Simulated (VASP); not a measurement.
**LuH2: phonons from a supercell**

How does the lattice of LuH2 vibrate? The start is a cell from a database of measured crystal structures.

Main program and level: VASP 6.6.1; PBEsol, 4f electrons in the core; plane waves and PAW (Lu_3, H).

## 1. The starting structure

The structure is cubic, space group Fm-3m (No. 225). The conventional cell has a = 5.033 Å, b = 5.033 Å, c = 5.033 Å, α = 90.00°, β = 90.00°, γ = 90.00°. Lu has 8 H at 2.18 Å nearest. H has 4 Lu at 2.18 Å nearest. Farther neighbours are not listed.

As a file:

```xyz
3
Lattice="0.0000 2.5165 2.5165 2.5165 0.0000 2.5165 2.5165 2.5165 0.0000" Properties=species:S:1:pos:R:3 pbc="T T T"
Lu    0.0000    0.0000    0.0000
H     3.7748    3.7748    3.7748
H     1.2583    1.2583    1.2583
```

## 2. Relax the host

Cell and atoms are relaxed first, so that later runs start from this functional's own cell.

File INCAR:

```
SYSTEM = LuH2
PREC = Accurate
ENCUT = 350
EDIFF = 1E-06
NELM = 120
ISMEAR = 0
SIGMA = 0.05
LREAL = .FALSE.
ALGO = Normal
GGA = PS
NBANDS = 11
LORBIT = 11
LWAVE = .FALSE.
LCHARG = .FALSE.
KPAR = 4
IBRION = 2
NSW = 40
ISIF = 3
EDIFFG = -0.02
POTIM = 0.4
```

File POSCAR:

```
LuH2
1.0
    0.0000000000      2.5165000000      2.5165000000
    2.5165000000      0.0000000000      2.5165000000
    2.5165000000      2.5165000000      0.0000000000
Lu H
1 2
Direct
    0.0000000000      0.0000000000      0.0000000000
    0.7500000000      0.7500000000      0.7500000000
    0.2500000000      0.2500000000      0.2500000000
```

File KPOINTS:

```
Automatic mesh
0
Gamma
7 7 7
0 0 0
```

The projector-augmented-wave data sets are Lu_3 and H (PBE family, release 64).

Command:

```sh
$ mpirun -np 4 vasp_std
```

What it wrote:

```text
[banner, memory and clock lines left out]
running    4 mpi-ranks, on    1 nodes
 distrk:  each k-point on    1 cores,    4 groups
 distr:  one band on    1 cores,    1 groups

 POSCAR found type information on POSCAR LuH
 POSCAR found :  2 types and       3 ions
|                                                                             |
|               ----> ADVICE to this user running VASP <----                  |
|                                                                             |
|     You enforced a specific xc type in the INCAR file but a different       |
|     [... a line on the potential file left out ...]
|     I HOPE YOU KNOW WHAT YOU ARE DOING!                                     |
|                                                                             |

 LDA part: xc-table for (Slater+PW92), standard interpolation
 POSCAR, INCAR and KPOINTS ok, starting setup
 FFT: planning ... GRIDC
 FFT: planning ... GRID_SOFT
 FFT: planning ... GRID
 WAVECAR not read
 entering main loop
       N       E                     dE             d eps       ncg     rms          rms(c)
DAV:   1     0.935768410816E+01    0.93577E+01   -0.44721E+03   699   0.840E+02
DAV:   2    -0.136843509862E+02   -0.23042E+02   -0.21717E+02   702   0.337E+02
DAV:   3    -0.142041897970E+02   -0.51984E+00   -0.51862E+00   677   0.366E+01
DAV:   4    -0.142079088586E+02   -0.37191E-02   -0.37151E-02   678   0.144E+00
DAV:   5    -0.142079554493E+02   -0.46591E-04   -0.46582E-04   598   0.104E-01    0.245E+01
DAV:   6    -0.137860415030E+02    0.42191E+00   -0.34132E-01   722   0.879E+00    0.153E+01
DAV:   7    -0.136960913045E+02    0.89950E-01   -0.52608E-01   716   0.104E+01    0.181E+00
DAV:   8    -0.136839066616E+02    0.12185E-01   -0.56560E-02   719   0.368E+00    0.250E-01
DAV:   9    -0.136836728710E+02    0.23379E-03   -0.20365E-03   703   0.562E-01    0.827E-02
DAV:  10    -0.136836711855E+02    0.16855E-05   -0.18284E-04   714   0.168E-01    0.886E-02
DAV:  11    -0.136836671250E+02    0.40605E-05   -0.19016E-05   699   0.675E-02    0.639E-03
DAV:  12    -0.136836673491E+02   -0.22413E-06   -0.60437E-07   279   0.687E-03
   1 F= -.13683667E+02 E0= -.13683308E+02  d E =-.136837E+02
 curvature:   0.00 expect dE= 0.000E+00 dE for cont linesearch  0.000E+00
 trial: gam= 0.00000 g(F)=  0.303E-48 g(S)=  0.351E-01 ort = 0.000E+00 (trialstep = 0.100E+01)
 search vector abs. value=  0.351E-01
 bond charge predicted
       N       E                     dE             d eps       ncg     rms          rms(c)
DAV:   1    -0.137475326916E+02   -0.63866E-01   -0.12782E+00   440   0.354E+01    0.174E+00
DAV:   2    -0.137193179857E+02    0.28215E-01   -0.52213E-02   687   0.409E+00    0.968E-01
DAV:   3    -0.137065464867E+02    0.12771E-01   -0.31926E-02   683   0.413E+00    0.499E-01
DAV:   4    -0.137064635189E+02    0.82968E-04   -0.97180E-04   649   0.342E-01    0.284E-01
DAV:   5    -0.137064440410E+02    0.19478E-04   -0.19831E-04   651   0.164E-01    0.368E-02
DAV:   6    -0.137064399238E+02    0.41173E-05   -0.67546E-06   599   0.238E-02    0.814E-03
DAV:   7    -0.137064391519E+02    0.77183E-06   -0.23437E-06   688   0.373E-02
   2 F= -.13706439E+02 E0= -.13706083E+02  d E =-.227718E-01
 trial-energy change:   -0.022772  1 .order   -0.022482   -0.035137   -0.009827
 step:   1.3552(harm=  1.3883)  dis= 0.00000  next Energy=   -13.708197 (dE=-0.245E-01)
 bond charge predicted
       N       E                     dE             d eps       ncg     rms          rms(c)
DAV:   1    -0.137134909185E+02   -0.70510E-02   -0.16081E-01   440   0.126E+01    0.643E-01
DAV:   2    -0.137098905056E+02    0.36004E-02   -0.67958E-03   690   0.151E+00    0.357E-01
DAV:   3    -0.137082660733E+02    0.16244E-02   -0.40385E-03   672   0.149E+00    0.182E-01
DAV:   4    -0.137082569906E+02    0.90827E-05   -0.12562E-04   632   0.119E-01    0.989E-02
DAV:   5    -0.137082567337E+02    0.25694E-06   -0.23925E-05   651   0.573E-02    0.131E-02
DAV:   6    -0.137082558568E+02    0.87687E-06   -0.75398E-07   354   0.812E-03
   3 F= -.13708256E+02 E0= -.13707900E+02  d E =-.245885E-01
 curvature:  -0.69 expect dE=-0.299E-05 dE for cont linesearch -0.299E-05
 trial: gam=-0.01100 g(F)=  0.315E-47 g(S)=  0.434E-05 ort = 0.391E-03 (trialstep = 0.107E+01)
 search vector abs. value=  0.637E-09
 reached required accuracy - stopping structural energy minimisation
```

The job ended after 7.8 s (4 MPI ranks of AMD EPYC 7R43, shared host; peak memory 0.42 GiB; 28 s of CPU time).

Lines that name or quote the potential files are left out of all logs, and their timing lines are given in words.

From OUTCAR (step 2):

```text
ion  position               nearest neighbor table
   1  0.000  0.000  0.000-   2 2.18   2 2.18   2 2.18   3 2.18   3 2.18   3 2.18   3 2.18   2 2.18

  LATTYP: Found a face centered cubic cell.
 ALAT       =     5.0330000000

 Subroutine GETGRP returns: Found 48 space group operations
 (whereof 48 operations were pure point group operations)

The static configuration has the point symmetry O_h .

 Found     20 irreducible k-points:

   k-points           NKPTS =     20   k-points in BZ     NKDIM =     20   number of bands    NBANDS=     11

   dimension x,y,z NGX =    24 NGY =   24 NGZ =   24
   dimension x,y,z NGXF=    48 NGYF=   48 NGZF=   48

   ENCUT  =  350.0 eV  25.72 Ry    5.07 a.u.   5.43  5.43  5.43*2*pi/ulx,y,z

   NELECT =      11.0000    total number of electrons

 k-points in reciprocal lattice and weights: Automatic mesh
   0.00000000  0.00000000  0.00000000       0.003
   0.14285714  0.00000000  0.00000000       0.023
   0.28571429  0.00000000  0.00000000       0.023
   0.42857143  0.00000000  0.00000000       0.023
   0.14285714  0.14285714  0.00000000       0.017
   0.28571429  0.14285714  0.00000000       0.070
   0.42857143  0.14285714  0.00000000       0.070
  -0.42857143  0.14285714  0.00000000       0.070
  -0.28571429  0.14285714  0.00000000       0.070
[...]
-0.42857143  0.42857143  0.14285714       0.070
  -0.28571429  0.42857143  0.14285714       0.070

 average (electrostatic) potential at core
       1 -31.6243       2 -33.1724       3 -33.1724

 E-fermi :   2.9822

 k-point     1 :       0.0000    0.0000    0.0000
  band No.  band energies     occupation
      1     -23.0639      2.00000
      2     -23.0639      2.00000
      3     -23.0639      2.00000
      4      -6.2734      2.00000
      5       2.4571      2.00000
      6       4.6943      0.00000
      7       4.6943      0.00000
      8       4.6943      0.00000
      9       7.7109      0.00000
     10       7.7109      0.00000
    ...

 k-point     2 :       0.1429    0.0000    0.0000
  band No.  band energies     occupation
      1     -23.1710      2.00000
      2     -23.0767      2.00000
      3     -23.0767      2.00000
      4      -5.7749      2.00000
      5       0.9557      2.00000
      6       4.9368      0.00000
      7       4.9368      0.00000
      8       6.7367      0.00000
      9       7.4240      0.00000
     10       7.4240      0.00000
    ...

 k-point     3 :       0.2857    0.0000    0.0000
  band No.  band energies     occupation
      1     -23.4018      2.00000
      2     -23.1054      2.00000
      3     -23.1054      2.00000
      4      -4.5793      2.00000
      5      -0.4412      2.00000
      6       5.0725      0.00000
      7       5.0725      0.00000
      8       7.7035      0.00000
      9       7.7035      0.00000
     10       8.5020      0.00000
    ...

  Total       -0.0106102     -0.0106102     -0.0106102     -0.0000000     -0.0000000     -0.0000000
  in kB       -0.5608791     -0.5608791     -0.5608791     -0.0000000     -0.0000000     -0.0000000
  external PRESSURE =      -0.5608791 kB  Pullay stress =       0.0000000 kB

  energy-cutoff  :      350.00
  volume of cell :       30.31
      direct lattice vectors                 reciprocal lattice vectors
     0.000000000  2.474639554  2.474639554    -0.202049627  0.202049627  0.202049627
     2.474639554 -0.000000000  2.474639554     0.202049627 -0.202049627  0.202049627
     2.474639554  2.474639554  0.000000000     0.202049627  0.202049627 -0.202049627

 POSITION                                       TOTAL-FORCE (eV/Angst)
 -----------------------------------------------------------------------------------
      0.00000      0.00000      0.00000         0.000000      0.000000     -0.000000
      3.71196      3.71196      3.71196         0.000000      0.000000      0.000000
      1.23732      1.23732      1.23732        -0.000000     -0.000000     -0.000000
 -----------------------------------------------------------------------------------
    total drift:                               -0.000000      0.000000      0.000000

  FREE ENERGIE OF THE ION-ELECTRON SYSTEM (eV)
  ---------------------------------------------------
  free  energy   TOTEN  =       -13.7082558568 eV

  energy  without entropy=      -13.7075436907  energy(sigma->0) =      -13.70789977

 reached required accuracy - stopping structural energy minimisation

 total charge
# of ion       s       p       d       tot
------------------------------------------
    1        0.363   6.696   1.175   8.234
    2        0.567   0.008   0.000   0.576
    3        0.567   0.008   0.000   0.576
--------------------------------------------------
tot          1.498   6.712   1.175   9.385

[... 3 further parts left out ...]
```

CONTCAR:

```
LuH2
   1.00000000000000
     0.0000000000000000    2.4746395540612758    2.4746395540612758
     2.4746395540612758   -0.0000000000000000    2.4746395540612758
     2.4746395540612758    2.4746395540612758    0.0000000000000000
  Lu              H
     1     2
Direct
     0.0000000000000000    0.0000000000000000    0.0000000000000000
     0.7500000000000000    0.7500000000000000    0.7500000000000000
     0.2500000000000000    0.2500000000000000    0.2500000000000000
```

The data set Lu_3 holds the 4f electrons frozen in the core, so no f bands or f moments appear. This run has no spin polarisation. Its electron count is odd, so without a moment it is a metal by construction. The k-mesh is coarse for a metal. The PAW data sets were made with PBE, which is usual practice but a small mismatch for other functionals. The run keeps the 48 symmetry operations of its start, so it cannot find a distortion of lower symmetry.

Relaxation path:

| step | energy less that of the first step (eV) | largest force (eV/Å) | pressure (GPa) | volume (Å³) |
| --- | --- | --- | --- | --- |
| 1 | 0.0000 | 0.0000 | -4.80 | 31.87 |
| 2 | -0.0228 | 0.0000 | -1.39 | 30.71 |
| 3 | -0.0246 | 0.0000 | -0.06 | 30.31 |

| conventional cell, symmetrised | before | after | change |
| --- | --- | --- | --- |
| a (Å) | 5.033 | 4.949 | -1.7 % |
| b (Å) | 5.033 | 4.949 | -1.7 % |
| c (Å) | 5.033 | 4.949 | -1.7 % |
| volume (Å³/atom) | 10.62 | 10.10 | -4.9 % |

The relaxed structure:

```xyz
3
Lattice="0.0000 2.4746 2.4746 2.4746 0.0000 2.4746 2.4746 2.4746 0.0000" Properties=species:S:1:pos:R:3 pbc="T T T"
Lu    0.0000    0.0000    0.0000
H     3.7120    3.7120    3.7120
H     1.2373    1.2373    1.2373
```

Numbers from this step:

```
electronic cycles                               : 25
electrons                                       : 11
free energy (TOTEN)                             : -13.71 eV
energy at zero smearing                         : -13.71 eV
Fermi energy                                    : 2.982 eV
pressure                                        : -0.05609 GPa
labelled metallic, from the levels on this mesh : yes
```

The run ended after 3 ionic steps, 0.025 eV below its first step, once forces and stress met EDIFFG = -0.02.

## 3. Tight relaxation

Force constants are second derivatives, so residual forces and stress must first be far smaller than in an ordinary relaxation. Smearing and mesh differ from the relaxation before, which can move the cell too.

File INCAR:

```
SYSTEM = LuH2
PREC = Accurate
ENCUT = 350
EDIFF = 1E-08
NELM = 120
ISMEAR = 1
SIGMA = 0.2
LREAL = .FALSE.
ALGO = Fast
GGA = PS
NBANDS = 11
LORBIT = 11
LWAVE = .FALSE.
LCHARG = .FALSE.
KPAR = 4
IBRION = 1
NSW = 30
ISIF = 3
EDIFFG = -0.002
POTIM = 0.4
```

File POSCAR:

```
LuH2
1.0
    0.0000000000      2.4746395541      2.4746395541
    2.4746395541      0.0000000000      2.4746395541
    2.4746395541      2.4746395541      0.0000000000
Lu H
1 2
Direct
    0.0000000000      0.0000000000      0.0000000000
    0.7500000000      0.7500000000      0.7500000000
    0.2500000000      0.2500000000      0.2500000000
```

File KPOINTS:

```
Automatic mesh
0
Gamma
11 11 11
0 0 0
```

Command:

```sh
$ mpirun -np 4 vasp_std
```

What it wrote:

```text
[banner, memory and clock lines left out]
running    4 mpi-ranks, on    1 nodes
 distrk:  each k-point on    1 cores,    4 groups
 distr:  one band on    1 cores,    1 groups

 POSCAR found type information on POSCAR LuH
 POSCAR found :  2 types and       3 ions
 [... a notice as in an earlier step ...]

 LDA part: xc-table for (Slater+PW92), standard interpolation
 POSCAR, INCAR and KPOINTS ok, starting setup
 FFT: planning ... GRIDC
 FFT: planning ... GRID_SOFT
 FFT: planning ... GRID
 WAVECAR not read
 entering main loop
       N       E                     dE             d eps       ncg     rms          rms(c)
DAV:   1     0.102546462725E+02    0.10255E+02   -0.45081E+03  2000   0.852E+02
DAV:   2    -0.137584055366E+02   -0.24013E+02   -0.23298E+02  2008   0.353E+02
DAV:   3    -0.142053811900E+02   -0.44698E+00   -0.44587E+00  1917   0.327E+01
DAV:   4    -0.142075794914E+02   -0.21983E-02   -0.21980E-02  1996   0.123E+00
DAV:   5    -0.142075869905E+02   -0.74991E-05   -0.74975E-05  1790   0.613E-02    0.265E+01
RMM:   6    -0.137746567622E+02    0.43293E+00   -0.18192E-01  1472   0.717E+00    0.162E+01
RMM:   7    -0.137040532383E+02    0.70604E-01   -0.10365E+00  1576   0.993E+00    0.169E+00
RMM:   8    -0.136844573991E+02    0.19596E-01   -0.50709E-02  1492   0.311E+00    0.102E+00
RMM:   9    -0.136822107080E+02    0.22467E-02   -0.14896E-02  1524   0.116E+00    0.175E-01
RMM:  10    -0.136821248402E+02    0.85868E-04   -0.22318E-03  1554   0.412E-01    0.136E-01
RMM:  11    -0.136821430080E+02   -0.18168E-04   -0.27799E-04  1556   0.153E-01    0.514E-02
RMM:  12    -0.136821434037E+02   -0.39568E-06   -0.60894E-05  1505   0.732E-02    0.995E-03
RMM:  13    -0.136821445859E+02   -0.11822E-05   -0.14239E-05  1577   0.227E-02    0.263E-03
RMM:  14    -0.136821447630E+02   -0.17716E-06   -0.23804E-06  1489   0.118E-02    0.783E-03
WARNING in EDDRMM: call to ZHEGV failed, returncode =   8  4      4
RMM:  15    -0.136821446897E+02    0.73349E-07   -0.53217E-07  1164   0.672E-03    0.966E-04
RMM:  16    -0.136821447221E+02   -0.32437E-07   -0.13017E-07  1265   0.617E-03    0.191E-03
RMM:  17    -0.136821447103E+02    0.11854E-07   -0.58280E-08  1099   0.370E-03    0.972E-04
RMM:  18    -0.136821447052E+02    0.50586E-08    0.18565E-09  1089   0.416E-03
   1 F= -.13682145E+02 E0= -.13681345E+02  d E =-.136821E+02
 BRION: g(F)=  0.127E-47 g(S)=  0.771E-05
 bond charge predicted
       N       E                     dE             d eps       ncg     rms          rms(c)
DAV:   1    -0.136821586216E+02   -0.13911E-04   -0.27490E-04  1875   0.511E-01    0.264E-02
RMM:   2    -0.136821516420E+02    0.69796E-05   -0.62673E-06  1417   0.547E-02    0.136E-02
RMM:   3    -0.136821485733E+02    0.30687E-05   -0.52032E-06  1420   0.585E-02    0.540E-03
RMM:   4    -0.136821494970E+02   -0.92372E-06   -0.79287E-06  1530   0.165E-02    0.429E-03
RMM:   5    -0.136821495406E+02   -0.43548E-07   -0.58232E-07  1447   0.615E-03    0.555E-03
RMM:   6    -0.136821495329E+02    0.76701E-08   -0.77745E-08  1222   0.426E-03
   2 F= -.13682150E+02 E0= -.13681349E+02  d E =-.482770E-05
 BRION: g(F)=  0.133E-47 g(S)=  0.184E-07 retain N=  1 mean eig= 1.05
 eig:   1.051
 reached required accuracy - stopping structural energy minimisation
```

It took 9.6 s on 4 MPI ranks; peak memory 0.46 GiB; 35 s of CPU time.

Parts of OUTCAR (step 3):

```text
  LATTYP: Found a face centered cubic cell.
 ALAT       =     4.9492791082

The static configuration has the point symmetry O_h .

 Found     56 irreducible k-points:

   k-points           NKPTS =     56   k-points in BZ     NKDIM =     56   number of bands    NBANDS=     11

   ENCUT  =  350.0 eV  25.72 Ry    5.07 a.u.   5.34  5.34  5.34*2*pi/ulx,y,z

   NELECT =      11.0000    total number of electrons

 E-fermi :   3.1945

 k-point     1 :       0.0000    0.0000    0.0000
  band No.  band energies     occupation
      1     -23.0561      2.00000
      2     -23.0561      2.00000
      3     -23.0561      2.00000
      4      -6.2731      2.00000
      5       2.4597      2.00000
      6       4.6986     -0.00000
      7       4.6986     -0.00000
      8       4.6986     -0.00000
      9       7.7172      0.00000
     10       7.7172      0.00000
    ...

 k-point     2 :       0.0909    0.0000    0.0000
  band No.  band energies     occupation
      1     -23.1017      2.00000
      2     -23.0616      2.00000
      3     -23.0616      2.00000
      4      -6.0641      2.00000
      5       1.6391      2.00000
      6       4.8094     -0.00000
      7       4.8094     -0.00000
      8       5.7580     -0.00000
      9       7.5692      0.00000
     10       7.5692      0.00000
    ...

  Total       -0.0006906     -0.0006906     -0.0006906      0.0000000     -0.0000000      0.0000000
  in kB       -0.0365272     -0.0365272     -0.0365272      0.0000000     -0.0000000      0.0000000
  external PRESSURE =      -0.0365272 kB  Pullay stress =       0.0000000 kB

  energy-cutoff  :      350.00
  volume of cell :       30.29
      direct lattice vectors                 reciprocal lattice vectors
    -0.000000000  2.474189570  2.474189570    -0.202086374  0.202086374  0.202086374
     2.474189570 -0.000000000  2.474189570     0.202086374 -0.202086374  0.202086374
     2.474189570  2.474189570  0.000000000     0.202086374  0.202086374 -0.202086374

 POSITION                                       TOTAL-FORCE (eV/Angst)
 -----------------------------------------------------------------------------------
      0.00000      0.00000     -0.00000        -0.000000     -0.000000     -0.000000
      3.71128      3.71128      3.71128         0.000000     -0.000000      0.000000
      1.23709      1.23709      1.23709         0.000000      0.000000     -0.000000
 -----------------------------------------------------------------------------------
    total drift:                               -0.000000      0.000000      0.000000

  FREE ENERGIE OF THE ION-ELECTRON SYSTEM (eV)
  ---------------------------------------------------
  free  energy   TOTEN  =       -13.6821495329 eV

  energy  without entropy=      -13.6797486557  energy(sigma->0) =      -13.68134924

 total charge
# of ion       s       p       d       tot
------------------------------------------
    1        0.364   6.695   1.178   8.236
    2        0.568   0.008   0.000   0.576
    3        0.568   0.008   0.000   0.576
--------------------------------------------------
tot          1.499   6.712   1.178   9.388

[... 3 parts as in an earlier step ...]

[... 7 further parts left out ...]
```

CONTCAR:

```
LuH2
   1.00000000000000
    -0.0000000000000000    2.4741895701355920    2.4741895701355920
     2.4741895701355920   -0.0000000000000000    2.4741895701355920
     2.4741895701355920    2.4741895701355920    0.0000000000000000
  Lu              H
     1     2
Direct
    -0.0000000000000000    0.0000000000000000    0.0000000000000000
     0.7500000000000000    0.7500000000000000    0.7500000000000000
     0.2500000000000000    0.2500000000000000    0.2500000000000000
```

Little changed from the start: no atom moved by 0.005 Å and no cell edge by 0.1 %.

Numbers from this step:

* electronic cycles: 24
* free energy (TOTEN): -13.68 eV
* energy at zero smearing: -13.68 eV
* Fermi energy: 3.195 eV
* pressure: -0.003653 GPa

The run ended after 2 ionic steps, 0.000 eV below its first step, once forces and stress met EDIFFG = -0.002.

[end of part 1 of 3]

[Lines on the potential files, build, host, timing and source positions are cut from VASP's logs without a mark.]

[Logs are printed without paths, hosts, clocks, repeated set-up lines and the standing remarks that a program may print on its own settings, such as how far it seeks lower states.]

[Hosts, paths, dates, database ids (printed as entryN), source tags and the programs' standing remarks are cut or masked in the printed files.]

[Runs that stopped without an error message from VASP are left out.]
